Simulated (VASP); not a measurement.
VASP ran on this input.

File POSCAR:
```
NbN
1
    0.0000000000     2.1950000000     2.1950000000
    2.1950000000     0.0000000000     2.1950000000
    2.1950000000     2.1950000000     0.0000000000
Nb N
1 1
Direct
  0.0000000000   0.0000000000   0.0000000000
  0.5000000000   0.5000000000   0.5000000000
```

INCAR:
```
SYSTEM = NbN
PREC = Accurate
ENCUT = 520
EDIFF = 1E-6
NELM = 60
ALGO = Normal
LREAL = .FALSE.
LASPH = .TRUE.
ISMEAR = 1
SIGMA = 0.1
GGA = PE
LMAXMIX = 4
LWAVE = .FALSE.
LCHARG = .FALSE.
ISIF = 2
```

**KPOINTS**
```
Automatic mesh
0
Gamma
11 11 11
0 0 0
```

POTCAR, in this order: N Nb_sv (PBE.64 set). Program: vasp_std.

Problem. What happens when VASP runs on this input?

Solution. There is a fault: POTCAR lists the elements in another order than POSCAR. The run ends without an error. Against the sound run, the pressure decreases by 0.01 GPa.

standard output:
```
 POSCAR found type information on POSCAR NbN
 POSCAR found :  2 types and       2 ions
 Reading from existing POTCAR
 Reading from existing POTCAR
 WARNING: type information on POSCAR and POTCAR are incompatible
 POTCAR overwrites the type information in POSCAR
 typ   1 type information:  Nb N
 WARNING: type information on POSCAR and POTCAR are incompatible
 POTCAR overwrites the type information in POSCAR
 typ   2 type information:  N  Nb
 LDA part: xc-table for (Slater+PW92), standard interpolation
 POSCAR, INCAR and KPOINTS ok, starting setup
 WAVECAR not read
 entering main loop
       N       E                     dE             d eps       ncg     rms          rms(c)
DAV:   1     0.163777556559E+03    0.16378E+03   -0.10526E+04  1464   0.147E+03
DAV:   2    -0.119865023036E+02   -0.17576E+03   -0.16782E+03  1736   0.500E+02
DAV:   3    -0.236132353969E+02   -0.11627E+02   -0.11373E+02  2601   0.102E+02
DAV:   4    -0.239677654744E+02   -0.35453E+00   -0.34418E+00  1847   0.146E+01
DAV:   5    -0.239841075475E+02   -0.16342E-01   -0.16341E-01  2406   0.273E+00    0.129E+01
DAV:   6    -0.206748775580E+02    0.33092E+01   -0.15614E+01  2332   0.384E+01    0.460E+00
DAV:   7    -0.205363635951E+02    0.13851E+00   -0.80551E-01  2085   0.101E+01    0.277E+00
DAV:   8    -0.205243490391E+02    0.12015E-01   -0.17232E-01  1981   0.466E+00    0.856E-01
DAV:   9    -0.205207346506E+02    0.36144E-02   -0.32174E-02  2002   0.193E+00    0.449E-01
DAV:  10    -0.205209557431E+02   -0.22109E-03   -0.19327E-03  2287   0.568E-01    0.158E-01
DAV:  11    -0.205208542326E+02    0.10151E-03   -0.65596E-04  1918   0.267E-01    0.410E-02
DAV:  12    -0.205208530953E+02    0.11373E-05   -0.39184E-05  1912   0.737E-02    0.846E-03
DAV:  13    -0.205208532710E+02   -0.17571E-06   -0.22902E-06  1509   0.222E-02

 -----------------------------------------------------------------------------
|                                                                             |
|           W    W    AA    RRRRR   N    N  II  N    N   GGGG   !!!           |
|           W    W   A  A   R    R  NN   N  II  NN   N  G    G  !!!           |
|           W    W  A    A  R    R  N N  N  II  N N  N  G       !!!           |
|           W WW W  AAAAAA  RRRRR   N  N N  II  N  N N  G  GGG   !            |
|           WW  WW  A    A  R   R   N   NN  II  N   NN  G    G                |
|           W    W  A    A  R    R  N    N  II  N    N   GGGG   !!!           |
|                                                                             |
|     Your highest band is occupied at some k-points! Unless you are          |
|     performing a calculation for an insulator or semiconductor, without     |
|     unoccupied bands, you have included TOO FEW BANDS!! Please increase     |
|     the parameter NBANDS in file INCAR to ensure that the highest band      |
|     is unoccupied at all k-points. It is always recommended to include      |
|     a few unoccupied bands to accelerate the convergence of                 |
|     molecular-dynamics runs (even for insulators or semiconductors),        |
|     since the presence of unoccupied bands improves wavefunction            |
|     prediction and helps to suppress 'band-crossings'.                      |
|                                                                             |
 -----------------------------------------------------------------------------

   1 F= -.20520853E+02 E0= -.20520707E+02  d E =-.438232E-03
```

### OUTCAR
```
------------------------ aborting loop because EDIFF is reached ----------------------------------------
  FORCE on cell =-STRESS in cart. coord.  units (eV):
  Direction    XX          YY          ZZ          XY          YZ          ZX
  --------------------------------------------------------------------------------------
  Total        0.8294994      0.8294994      0.8294994      0.0000000      0.0000000      0.0000000
  in kB       62.8337643     62.8337643     62.8337643      0.0000000      0.0000000      0.0000000
  external PRESSURE =      62.8337643 kB  Pullay stress =       0.0000000 kB
  volume of cell :       21.15
      direct lattice vectors                 reciprocal lattice vectors
     0.000000000  2.195000000  2.195000000    -0.227790433  0.227790433  0.227790433
     2.195000000  0.000000000  2.195000000     0.227790433 -0.227790433  0.227790433
     2.195000000  2.195000000  0.000000000     0.227790433  0.227790433 -0.227790433
  FREE ENERGIE OF THE ION-ELECTRON SYSTEM (eV)
  ---------------------------------------------------
  free  energy   TOTEN  =       -20.5208532710 eV

  energy  without entropy=      -20.5204150392  energy(sigma->0) =      -20.52070719
```
(Selected blocks of OUTCAR.)

To mend it, use POTCAR Nb_sv N of the PBE.64 set.

The mended run (PBE GGA, plane waves, VASP's PBE PAW potentials (set 64)) converges, and its OSZICAR ends with
```
   1 F= -.20520853E+02 E0= -.20520707E+02  d E =-.438243E-03
```

The compound is NbN in the rock salt structure, the cubic δ form, which competes with hexagonal ones. The cell was not relaxed at this level. VASP warned that the highest band is occupied, so more bands are needed.
